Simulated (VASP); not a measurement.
A convergence study with VASP on Sn (diamond): one setting is varied, all else stays as given below, so the limit is that of these other settings. The cell's lengths are 1 % over those of the tabulated start and one atom is moved, so it is off equilibrium.

```yaml
crystal:
  lattice:
    - [0.00000, 3.27694, 3.27694]
    - [3.27694, 0.00000, 3.27694]
    - [3.27694, 3.27694, 0.00000]
  atoms:
    - { symbol: Sn, position: [0.00000, 0.00000, 0.00000] }
    - { symbol: Sn, position: [0.24075, 0.25925, 0.25925] }
```

Computed with PBE GGA, VASP's PBE PAW potentials (set 64) (plane waves; VASP). The tightest run used: 1000 eV cut-off, 8×8×8 Γ-centred mesh, Gaussian smearing of 0.050 eV, potentials Sn_d.

Question: The settings run are ENCUT = 150; ENCUT = 200; ENCUT = 250; ENCUT = 300; ENCUT = 350; ENCUT = 400; ENCUT = 450; ENCUT = 500; ENCUT = 550; ENCUT = 600; ENCUT = 650; ENCUT = 700; ENCUT = 750; ENCUT = 800; ENCUT = 850; ENCUT = 1000. From which on does the stress (every component) stay within 0.5 GPa of the tightest run?

Answer: From ENCUT = 250 on: it is off by 0.19 there and by no more than 0.5 in any finer run, while ENCUT = 200 is off by 14.84.
```tsv
setting	E (eV/atom)	pressure (GPa)	largest force (eV/Å)	plane waves	difference judged (GPa)
ENCUT = 150	0.1013	-186.72	0.357	304	188.65
ENCUT = 200	-3.7066	-12.93	0.436	464	14.84
ENCUT = 250	-3.8273	1.71	0.424	648	0.19
ENCUT = 300	-3.8267	1.56	0.424	869	0.35
ENCUT = 350	-3.8252	1.58	0.423	1058	0.33
ENCUT = 400	-3.8264	1.85	0.423	1303	0.06
ENCUT = 450	-3.8266	1.91	0.423	1540	0.00
ENCUT = 500	-3.8264	1.87	0.424	1812	0.04
ENCUT = 550	-3.8263	1.87	0.424	2085	0.04
ENCUT = 600	-3.8264	1.90	0.423	2397	0.01
ENCUT = 650	-3.8264	1.91	0.423	2689	0.00
ENCUT = 700	-3.8264	1.91	0.423	2996	0.00
ENCUT = 750	-3.8264	1.90	0.423	3306	0.01
ENCUT = 800	-3.8264	1.90	0.423	3695	0.00
ENCUT = 850	-3.8264	1.91	0.423	3988	0.00
ENCUT = 1000	-3.8263	1.91	0.423	5092	0.00
```

Left out are rungs that failed or repeat a setting and relaxations that didn't move; long series are thinned to 24 rows.

The compound is Sn in the diamond structure, grey tin, stable below 13 °C. The cell was not relaxed at this level, it is distorted from the ideal structure.
